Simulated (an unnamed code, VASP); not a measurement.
# SiTe2 in two plane-wave programs

Wanted: the spread between two codes on one cell, functional and k mesh. The cell is generated by rule, not measured, and may not be a known phase. The cell is taken from a series of runs on this material, whose earlier steps may have relaxed, scaled, displaced or heated it; both programs get it as it stands.

Program: the unnamed code. Level of theory: plane waves, with VASP 6.6.1 beside it; r2SCAN. Results are calculated unless marked as measured.

The structure was built from a prototype and need not be the compound's stable phase.

### 1. The starting structure

The structure is orthorhombic, space group Pmn2_1 (No. 31). Conventional cell: a = 4.022 Å, b = 6.484 Å, c = 6.484 Å, α = 90.00°, β = 90.00°, γ = 90.00°. Si has 5 Te at 2.61 to 2.77 Å nearest. Te has 2 Si at 2.68 Å nearest. Nearest to Te lie 3 Si at 2.61 to 2.77 Å. Farther neighbours and most contacts between anions are not listed.

### 2. VASP: single point, r2SCAN, pair 1

A single point takes one fixed geometry, so differences don't come from the geometry; what else differs is listed under the comparison.

Lines of VASP's logs that name or quote its potential files are left out.

The input, INCAR:

```
SYSTEM = SiTe2
PREC = Accurate
ENCUT = 550
EDIFF = 1E-06
NELM = 120
ISMEAR = 1
SIGMA = 0.2
LREAL = .FALSE.
ALGO = Normal
METAGGA = R2SCAN
LASPH = .TRUE.
NBANDS = 22
LORBIT = 11
LWAVE = .FALSE.
LCHARG = .FALSE.
ISIF = 2
GGA_COMPAT = .FALSE.
LMIXTAU = .TRUE.
KPAR = 2
```

The input, POSCAR:

```
SiTe2
1.0
    6.4836180842      0.0000000000      0.0000000000
    0.0000000000      6.4836180842      0.0000000000
    0.0000000000      0.0000000000      4.0218749053
Si Te
2 4
Direct
    0.9677751944      0.9893736062      0.0000000000
    0.4677751944      0.5106263938      0.5000000000
    0.3055534402      0.2916336114      0.0000000000
    0.7015393002      0.6876194714      0.0000000000
    0.8055534402      0.2083663886      0.5000000000
    0.2015393002      0.8123805286      0.5000000000
```

The input, KPOINTS:

```
Automatic mesh
0
Gamma
6 6 12
0 0 0
```

The projector-augmented-wave data sets are Si and Te (PBE family, release 64).

On the command line:

```sh
$ mpirun -np 2 vasp_std
```

Numbers of over 12 decimals in the logs are rounded to 6 here.

The log of the run:

```text
[banner, memory and clock lines left out]
running    2 mpi-ranks, on    1 nodes
 distrk:  each k-point on    1 cores,    2 groups
 distr:  one band on    1 cores,    1 groups

 POSCAR found type information on POSCAR SiTe
 POSCAR found :  2 types and       6 ions
|                                                                             |
|               ----> ADVICE to this user running VASP <----                  |
|                                                                             |
|     You enforced a specific xc type in the INCAR file but a different       |
|     [... a line on the potential file left out ...]
|     I HOPE YOU KNOW WHAT YOU ARE DOING!                                     |
|                                                                             |

 LDA part: xc-table for (None), standard interpolation
 POSCAR, INCAR and KPOINTS ok, starting setup
 FFT: planning ... GRIDC
 FFT: planning ... GRID_SOFT
 FFT: planning ... GRID
 WAVECAR not read
 entering main loop
       N       E                     dE             d eps       ncg     rms          rms(c)
DAV:   1     0.423413534761E+02    0.42341E+02   -0.12585E+04  4928   0.127E+03
DAV:   2    -0.111711526372E+03   -0.15405E+03   -0.14735E+03  6344   0.181E+02
DAV:   3    -0.122412143453E+03   -0.10701E+02   -0.10295E+02  6182   0.492E+01
DAV:   4    -0.122653332828E+03   -0.24119E+00   -0.24031E+00  6066   0.861E+00
DAV:   5    -0.122660781856E+03   -0.74490E-02   -0.74469E-02  6764   0.156E+00    0.112E+01
DAV:   6    -0.119057694500E+03    0.36031E+01   -0.32194E-01  5522   0.452E+00    0.808E+00
DAV:   7    -0.115478470734E+03    0.35792E+01   -0.19100E+00  5882   0.712E+00    0.422E+00
DAV:   8    -0.117137847501E+03   -0.16594E+01   -0.42870E-01  5438   0.445E+00    0.830E-01
DAV:   9    -0.117482012467E+03   -0.34416E+00   -0.10555E-01  5810   0.221E+00    0.665E-01
DAV:  10    -0.117599151399E+03   -0.11714E+00   -0.87640E-02  5258   0.247E+00    0.241E-01
DAV:  11    -0.117601784120E+03   -0.26327E-02   -0.51335E-03  5942   0.487E-01    0.245E-01
DAV:  12    -0.117602327139E+03   -0.54302E-03   -0.95745E-04  5648   0.237E-01    0.217E-01
DAV:  13    -0.117602329950E+03   -0.28107E-05   -0.16585E-04  5852   0.106E-01    0.986E-02
DAV:  14    -0.117603452606E+03   -0.11227E-02   -0.37683E-04  5204   0.159E-01    0.694E-02
DAV:  15    -0.117603308424E+03    0.14418E-03   -0.31843E-05  5942   0.463E-02    0.546E-02
DAV:  16    -0.117603654645E+03   -0.34622E-03   -0.15139E-04  5180   0.105E-01    0.104E-02
DAV:  17    -0.117603668922E+03   -0.14276E-04   -0.87492E-06  6220   0.227E-02    0.766E-03
DAV:  18    -0.117603669822E+03   -0.90062E-06   -0.32851E-06  4354   0.151E-02
   1 F= -.11760367E+03 E0= -.11760301E+03  d E =-.199039E-02
```

OUTCAR, selected parts (step 2):

```text
ion  position               nearest neighbor table
   1  0.968  0.989  0.000-   4 2.61   5 2.68   5 2.68   6 2.77   6 2.77   3 2.94
   2  0.468  0.511  0.500-   6 2.61   3 2.68   3 2.68   4 2.77   4 2.77   5 2.94
   3  0.306  0.292  0.000-   2 2.68   2 2.68   1 2.94   4 3.63
   4  0.702  0.688  0.000-   1 2.61   2 2.77   2 2.77   3 3.63
   5  0.806  0.208  0.500-   1 2.68   1 2.68   2 2.94   6 3.63
   6  0.202  0.812  0.500-   2 2.61   1 2.77   1 2.77   5 3.63

  LATTYP: Found a simple tetragonal cell.
 ALAT       =     6.4836180842
 C/A-ratio  =     0.6203133579

 Subroutine GETGRP returns: Found  4 space group operations
 (whereof  2 operations were pure point group operations)

The static configuration has the point symmetry C_1h.
 The point group associated with its full space group is C_2v.

 Found    112 irreducible k-points:

   k-points           NKPTS =    112   k-points in BZ     NKDIM =    112   number of bands    NBANDS=     22

   dimension x,y,z NGX =    50 NGY =   50 NGZ =   32
   dimension x,y,z NGXF=   100 NGYF=  100 NGZF=   64

   ENCUT  =  550.0 eV  40.42 Ry    6.36 a.u.  12.40 12.40  7.69*2*pi/ulx,y,z

   NELECT =      32.0000    total number of electrons

 k-points in reciprocal lattice and weights: Automatic mesh
   0.00000000  0.00000000  0.00000000       0.002
   0.16666667  0.00000000  0.00000000       0.005
   0.00000000  0.16666667  0.00000000       0.005
   0.33333333  0.00000000  0.00000000       0.005
   0.00000000  0.33333333  0.00000000       0.005
   0.50000000  0.00000000  0.00000000       0.002
   0.00000000  0.50000000  0.00000000       0.002
   0.16666667  0.16666667  0.00000000       0.009
   0.33333333  0.16666667  0.00000000       0.009
[...]
-0.33333333  0.50000000  0.50000000       0.005
   0.50000000  0.50000000  0.50000000       0.002

 average (electrostatic) potential at core
       1 -87.4942       2 -87.4942       3 -93.3229       4 -93.3158       5 -93.3229
       6 -93.3158

 E-fermi :   6.0200

 k-point     1 :       0.0000    0.0000    0.0000
  band No.  band energies     occupation
    ...
     11       3.9089      2.00000
     12       4.5640      2.00000
     13       5.0283      2.00000
     14       5.0727      2.00000
     15       5.9457      1.58285
     16       6.1388      0.16547
     17       6.5500     -0.00115
     18       6.9111     -0.00000
     19       8.1189     -0.00000
     20       8.1901     -0.00000
    ...

 k-point     2 :       0.1667    0.0000    0.0000
  band No.  band energies     occupation
    ...
     12       4.2965      2.00000
     13       5.0761      2.00000
     14       5.2080      2.00000
     15       5.9060      1.81226
     16       5.9526      1.53610
     17       6.5748     -0.00062
     18       6.6416     -0.00010
     19       8.1454     -0.00000
     20       8.3446     -0.00000
     21       8.8891     -0.00000
    ...

 k-point     3 :       0.0000    0.1667    0.0000
  band No.  band energies     occupation
    ...
     11       3.6816      2.00000
     12       4.2986      2.00000
     13       5.0003      2.00000
     14       5.2746      2.00000
     15       5.7299      2.05958
     16       6.0979      0.39265
     17       6.4623     -0.00761
     18       6.7570     -0.00000
     19       8.0373     -0.00000
     20       8.4693     -0.00000
    ...

  Total        0.5784870      0.9205180     -0.1452932      0.0000000      0.0000000      0.0000000
  in kB        5.4820223      8.7232731     -1.3768683      0.0000000      0.0000000      0.0000000
  external PRESSURE =       4.2761424 kB  Pullay stress =       0.0000000 kB

  energy-cutoff  :      550.00
  volume of cell :      169.07
      direct lattice vectors                 reciprocal lattice vectors
     6.483618084  0.000000000  0.000000000     0.154234871  0.000000000  0.000000000
     0.000000000  6.483618084  0.000000000     0.000000000  0.154234871  0.000000000
     0.000000000  0.000000000  4.021874905     0.000000000  0.000000000  0.248640254

 POSITION                                       TOTAL-FORCE (eV/Angst)
 -----------------------------------------------------------------------------------
      6.27468      6.41472      0.00000        -0.018735      0.063935      0.000000
      3.03288      3.31071      2.01094        -0.018735     -0.063935      0.000000
      1.98109      1.89084      0.00000         0.144338     -0.010675      0.000000
      4.54851      4.45826      0.00000        -0.125603     -0.298745      0.000000
      5.22290      1.35097      2.01094         0.144338      0.010675      0.000000
      1.30670      5.26717      2.01094        -0.125603      0.298745      0.000000
 -----------------------------------------------------------------------------------
    total drift:                                0.000368      0.000000     -0.000000

  FREE ENERGIE OF THE ION-ELECTRON SYSTEM (eV)
  ---------------------------------------------------
  free  energy   TOTEN  =      -117.6036698222 eV

  energy  without entropy=     -117.6016794339  energy(sigma->0) =     -117.60300636

 total charge
# of ion       s       p       d       tot
------------------------------------------
    1        0.788   0.707   0.000   1.495
    2        0.788   0.707   0.000   1.495
    3        1.403   1.949   0.041   3.393
    4        1.396   1.977   0.042   3.416
    5        1.403   1.949   0.041   3.393
    6        1.396   1.977   0.042   3.416
--------------------------------------------------
tot          7.174   9.266   0.166  16.607

[... 3 further parts left out ...]
```

The run ends at a pressure of 0.43 GPa, with forces up to 0.32 eV/Å.

### 3. The unnamed code: single point, r2SCAN, pair 1

The unnamed code runs on its default PAW (the set named soft_2) files.

The same cell, functional, mesh and smearing now go to the unnamed code, which takes its cutoff from its data sets.

The input, input.yaml:

```yaml
crystal:
  lattice:
    - [6.4836180842, 0.0, 0.0]
    - [0.0, 6.4836180842, 0.0]
    - [0.0, 0.0, 4.0218749053]
  atoms:
    - { symbol: Si, position: [-0.0322248056, -0.0106263938, 0.0] }
    - { symbol: Si, position: [0.4677751944, 0.5106263938, 0.5] }
    - { symbol: Te, position: [0.3055534402, 0.2916336114, 0.0] }
    - { symbol: Te, position: [0.7015393002, 0.6876194714, 0.0] }
    - { symbol: Te, position: [0.8055534402, 0.2083663886, 0.5] }
    - { symbol: Te, position: [0.2015393002, 0.8123805286, 0.5] }
kpoints:
  mp_grid: { grid: [6, 6, 12] }
hamiltonian:
  xc: r2scan
scf:
  occupations: { method: methfessel_paxton, width: 0.2 }
output:
  forces: true
  stress: true
  eigenvalues: true
```

On the command line:

```sh
$ dft run input.yaml --threads 8 --pin off --max-ram 14336MiB --backend cpu --events-out ev --progress --plain --runs-dir out
```

The log of the run:

```text
Engine: dft, aarch64-unknown-linux-gnu
Pseudopotentials: kind: paw
Pseudopotential: Si, paw, valence charge 4, recommended cutoff 500 eV (meta_gga), Si.paw
Pseudopotential: Te, paw, valence charge 16, recommended cutoff 500 eV (meta_gga), Te.paw
Functional definition: r2SCAN
  parameter k0 = 0.174
  parameter k1 = 0.065
  parameter a1 = 4.9479
  exchange = r2scan_x(k0 = k0, k1 = k1, a1 = a1)
  correlation = r2scan_c
Crystal: 6 atoms, lattice volume = 169.069 Å³
Basis set: ecut = 500 eV, 4307 PW (Γ), exchange–correlation on 192×192×120 points (64 copies of the dense FFT grid, shifted against one another)
Bands: 44, of which v1, the nominal top of the filled ones, is band 36 counted from 1 (35 counted from 0)
Symmetry: 4 space group operations
Space group: Pmn21 (ITA 31), of the structure as read, at distance tolerance 5.5e-5 Å
k-points: 112 of 432 (time reversal used)
Non-local potential: Si, projectors of the file, l = 0: 2, l = 1: 2, l = 2: 2
Non-local potential: Te, projectors of the file, l = 0: 2, l = 1: 2, l = 2: 2, l = 3: 2
PAW form: soft (Blöchl's): semilocal exchange-correlation on the pseudo side does not see the compensation charge
PAW frozen core: Si, regenerated for the run's functional (the file was generated under x = pbe(κ = 0.804, μ = 0.219515), c = pbe(β = 0.066725))
PAW frozen core: Te, regenerated for the run's functional (the file was generated under x = pbe(κ = 0.804, μ = 0.219515), c = pbe(β = 0.066725))
PAW one-centre angular grid: Si, 302 points (default); XC on 160 Gauss nodes
PAW one-centre angular grid: Te, 590 points (default); XC on 160 Gauss nodes
Initial density: superposition of atomic densities (neutral atoms: chi_scale 0, normalization atom), corrected by the library's trained network
Initial wavefunctions: pseudopotential atomic-orbital guess
Functional: x = r2scan, c = r2scan; τ floored in thin density (d = 2e-4 eV/Å³)
SCF iter   1: F=—  HF=-29255.804668 eV  |F-HF|=—  |Δ(HF+E_count)|=         —  Δρ=5.23e-3  dr2=9.09e-2  dr2_τ=8.69e-3  ethr=1.77e-3  ⟨swp⟩=7.3  Hψ=20877  notcnv=0
preconditioner: auto → Kerker (q_TF=auto, 2.366 Å⁻¹)  [metal: Δε(μ)=0.012 eV  Ē_g=8.746 eV  σ=0.200 eV  W_gap=0.05  n_scr=38 (ndim 8)  ℏωp=16.2 eV  f_vac=0.001  D(μ)=3.30/eV (n_scr^D=18)]
SCF iter   2: F=—  HF=-29255.841725 eV  |F-HF|=—  |Δ(HF+E_count)|=   3.71e-2  S|Δr|=    0.00e0  Δρ=3.18e-3  dr2=3.03e-2  dr2_τ=1.08e-4  ethr=1.26e-4  ⟨swp⟩=2.0  Hψ=6797  notcnv=0
SCF iter   3: F=—  HF=-29255.836738 eV  |F-HF|=—  |Δ(HF+E_count)|=   4.99e-3  S|Δr|=    0.00e0  Δρ=5.75e-4  dr2=5.93e-4  dr2_τ=1.43e-5  ethr=4.21e-5  ⟨swp⟩=2.0  Hψ=5975  notcnv=0
SCF iter   4: F=—  HF=-29255.836822 eV  |F-HF|=—  |Δ(HF+E_count)|=   8.42e-5  S|Δr|=    0.00e0  Δρ=2.55e-4  dr2=2.09e-4  dr2_τ=1.17e-6  ethr=8.23e-7  ⟨swp⟩=2.8  Hψ=9273  notcnv=0
SCF iter   5: F=—  HF=-29255.836843 eV  |F-HF|=—  |Δ(HF+E_count)|=   2.10e-5  S|Δr|=    0.00e0  Δρ=9.38e-5  dr2=4.17e-5  dr2_τ=2.73e-7  ethr=2.90e-7  ⟨swp⟩=2.3  Hψ=5883  notcnv=0
SCF iter   6: F=—  HF=-29255.836874 eV  |F-HF|=—  |Δ(HF+E_count)|=   3.07e-5  S|Δr|=    0.00e0  Δρ=3.36e-5  dr2=3.76e-6  dr2_τ=2.31e-8  ethr=5.79e-8  ⟨swp⟩=2.0  Hψ=6438  notcnv=0
SCF iter   7: F=—  HF=-29255.836874 eV  |F-HF|=—  |Δ(HF+E_count)|=   8.88e-7  S|Δr|=    0.00e0  Δρ=1.10e-5  dr2=2.41e-7  dr2_τ=3.84e-9  ethr=5.22e-9  ⟨swp⟩=2.0  Hψ=6473  notcnv=0
SCF iter   8: F=-29255.836874 eV  HF=-29255.836874 eV  |F-HF|=7.96e-9  |Δ(HF+E_count)|=   4.32e-8  S|Δr|=    0.00e0  Δρ=3.74e-6  dr2=3.16e-8  dr2_τ=5.09e-10  ethr=1.39e-10  ⟨swp⟩=11.5  Hψ=21888  notcnv=0
SCF 1 converged in 8 iterations: F = -29255.836874 eV  dr2 = 3.16e-8
  greatest PAW one-centre occupation: 0.997 electrons in one spin orbital (limit 2), on the Te atom at site 2 (counted from 0), in its partial waves of l = 2
SCF converged after 8 iterations
Stability not checked: this state was not tested for a lower state beside it, because cold or Methfessel-Paxton smearing, or corrected tetrahedra, fill the levels in a way that the test cannot read (fill_not_monotonic; see scf.lower_state_search)
Free energy (F): -29255.836874 eV
Harris-Foulkes:  -29255.836874 eV  (|F-HF|=7.96e-9)
Internal energy: -29255.834922 eV  (E = F + TS)
E sigma→0 (E₀):  -29255.836386 eV
Entropy (-TS):   -0.001952 eV (-0.325 meV/atom)
Fermi energy:    8.370017 eV
--- Per-component energies (eV) ---
  E_band       = -1083.472432
  E_kinetic    = 801.279509
  E_local      = -5260.287512  (includes V_loc(G=0)·N_el)
  E_nonlocal   = -1193.721158
  E_hartree    = 3326.816168
  E_xc         = -562.495020
  E_vxc        = -545.024782  (∫ρ·V_xc dr)
  E_paw        = -19784.213958  (= ΣΔE_a)
  E_vpaw       = -1570.692977  (= ΣTr[D̂ρ^β])
  E_aug_tail   = -0.000147  (compensation charges beyond the density's cutoff)
  E_vtau       = 31.341510  (kinetic-family band-sum trace: ∫τ·v_τ [+ j·A + Jᵃ·Aᵃ] dr)
  E_ewald      = -6584.199359
  E_core_change = 0.986556  (= ΣΔE_core)
  E_smearing   = -0.001952  (= −TS)
  E_closure    = -0.000000  (closes the sum)
  Σ components = -29255.836874   (vs F -29255.836874, Δ=0.00e0)
--- Forces (eV/Å), atoms counted from 1 ---
  atom   1  Si    -0.02933913     0.06278007     0.00000000
  atom   2  Si    -0.02933913    -0.06278007     0.00000000
  atom   3  Te     0.15274301    -0.00246904     0.00000000
  atom   4  Te    -0.12343500    -0.29678143     0.00000000
  atom   5  Te     0.15274301     0.00246904     0.00000000
  atom   6  Te    -0.12343500     0.29678143     0.00000000
  max |Σ_I F_I| component: 6.22e-5 eV/Å
--- Stress (GPa, compression-positive) ---
        0.518937       0.000000       0.000000
        0.000000       0.833015       0.000000
        0.000000       0.000000      -0.181151
  P = ⅓ Tr σ = 0.3903 GPa (3.903 kbar)
--- Band table (eV; the first three rows and the last of 112) ---
  k-point 0: bands = [... 32 lower, 7.3787, 7.4214, 8.2932, 8.4865, 8.9041, 9.2566, 10.4746, 10.5441, ... 4 higher]
  k-point 1: bands = [... 32 lower, 6.8604, 7.8057, 8.3986, 8.5636, 9.1579, 9.2687, 10.7332, 10.8681, ... 4 higher]
  k-point 2: bands = [... 32 lower, 5.9625, 8.2367, 8.2887, 8.5584, 8.8448, 10.1801, 11.0007, 11.4684, ... 4 higher]
  k-point 111: bands = [... 32 lower, 7.1858, 7.1858, 7.5887, 7.5887, 8.2436, 8.2436, 11.6488, 11.6488, ... 4 higher]
```

Wall time 30 s (8 threads of Arm Neoverse N1, shared host); peak memory 1.3 GiB.

The column dr2 measures how far the density is from self-consistency, as an energy; F and HF (Harris–Foulkes) agree once it is small.

The run ends at a pressure of 0.39 GPa, with forces up to 0.32 eV/Å.

### 4. Comparison

Known differences besides the potentials themselves: VASP keeps PBE cores, the unnamed code makes them for the functional; the data sets hold 72 valence electrons in the unnamed code (on its default PAW (the set named soft_2) files) and 32 in VASP; the cutoff is 500 eV in the unnamed code and 550 eV in VASP. Total energies have different zeros and are not compared.

The two programs side by side:

| quantity | unnamed code | VASP | difference |
| --- | --- | --- | --- |
| pressure (GPa) | 0.39 | 0.43 | -0.04 |

Forces (eV/Å; atoms numbered as in POSCAR):

| atom | unnamed code x, y, z | VASP x, y, z |
| --- | --- | --- |
| Si1 | -0.029, 0.063, 0.000 | -0.019, 0.064, 0.000 |
| Si2 | -0.029, -0.063, 0.000 | -0.019, -0.064, 0.000 |
| Te3 | 0.153, -0.002, 0.000 | 0.144, -0.011, 0.000 |
| Te4 | -0.123, -0.297, 0.000 | -0.126, -0.299, 0.000 |
| Te5 | 0.153, 0.002, 0.000 | 0.144, 0.011, 0.000 |
| Te6 | -0.123, 0.297, 0.000 | -0.126, 0.299, 0.000 |

The forces differ by 5.4 meV/Å r.m.s., which is 4.5 % of the r.m.s. force of 0.120 eV/Å (both taken over all components).

(Continued in part 2 of 2.)

[Lines on the potential files, build, host, timing and source positions are cut from VASP's logs without a mark.]

[Logs are printed without paths, hosts, clocks, repeated set-up lines and the standing remarks that a program may print on its own settings, such as how far it seeks lower states.]

[Hosts, paths, dates, database ids (printed as entryN), source tags and the programs' standing remarks are cut or masked in the printed files.]

[VASP runs that did not converge can be left out without a line of their own.]
